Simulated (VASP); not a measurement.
All values below come from PBE0 hybrid, VASP's PBE PAW potentials (set 64) (plane waves; VASP).

VASP ran on this input.

**INCAR**
```
# general
SYSTEM   = AgCl
PREC     = Accurate
ENCUT    = 520
LREAL    = .FALSE.
LASPH    = .TRUE.
ISYM     = 3

# electronic loop
EDIFF    = 1E-6
NELM     = 60
ALGO     = Normal
LMAXMIX  = 4

# smearing
ISMEAR   = 0
SIGMA    = 0.05

# functional
GGA      = PE
LHFCALC  = .TRUE.
AEXX     = 0.25
HFRCUT   = -1
PRECFOCK = Fast

# ions
ISIF     = 2

# output
LWAVE    = .FALSE.
LCHARG   = .FALSE.
```

### KPOINTS
```
K-points
0
G
 6 6 6
```

POSCAR:
```
AgCl
1
    0.0000000000     2.8032341594     2.8032341594
    2.8032341594     0.0000000000     2.8032341594
    2.8032341594     2.8032341594     0.0000000000
Ag Cl
1 1
Direct
  0.0000000000   0.0000000000   0.0000000000
  0.5000000000   0.5000000000   0.5000000000
```

KPOINTS_OPT:
```
named points and PBE's band edges
8
Reciprocal
  0.000000   0.000000   0.000000 1 ! GAMMA
  0.500000   0.000000   0.500000 1 ! X
  0.500000   0.500000   0.500000 1 ! L
  0.500000   0.250000   0.750000 1 ! W
  0.375000   0.375000   0.750000 1 ! K
  0.625000   0.250000   0.625000 1 ! U
  0.464290   0.464290   0.464290 1 ! near an edge
  0.035710   0.000000   0.035710 1 ! near an edge
```

POTCAR, in this order: Ag Cl (PBE.64 set). Program: vasp_std. Read from the step before: WAVECAR.

**Question.** What does the run give for the energy per atom (σ→0), band gap (over the mesh, the named points and PBE's band edges)?

**Answer.** 
| Item | Value |
|---|---|
| energy per atom (σ→0) | -346.9 kJ/mol of atoms |
| band gap (over the mesh, the named points and PBE's band edges) | 3.10 eV |

File OSZICAR:
```
...
DAV:   2    -0.719216576769E+01   -0.37561E-02   -0.53463E-02   431   0.309E+00    0.873E-01
DAV:   3    -0.719110751991E+01    0.10582E-02   -0.81939E-03   471   0.120E+00    0.571E-01
DAV:   4    -0.719114034006E+01   -0.32820E-04   -0.76085E-04   436   0.273E-01    0.344E-01
DAV:   5    -0.719112913709E+01    0.11203E-04   -0.45158E-05   426   0.789E-02    0.202E-01
DAV:   6    -0.719112828263E+01    0.85446E-06   -0.17839E-05   431   0.397E-02    0.122E-01
DAV:   7    -0.719112768094E+01    0.60169E-06   -0.18730E-06   397   0.137E-02
   1 F= -.71911277E+01 E0= -.71911277E+01  d E =-.645047E-17
       N       E                     dE             ncg
```

The compound is AgCl in the rock salt structure. It was relaxed first.
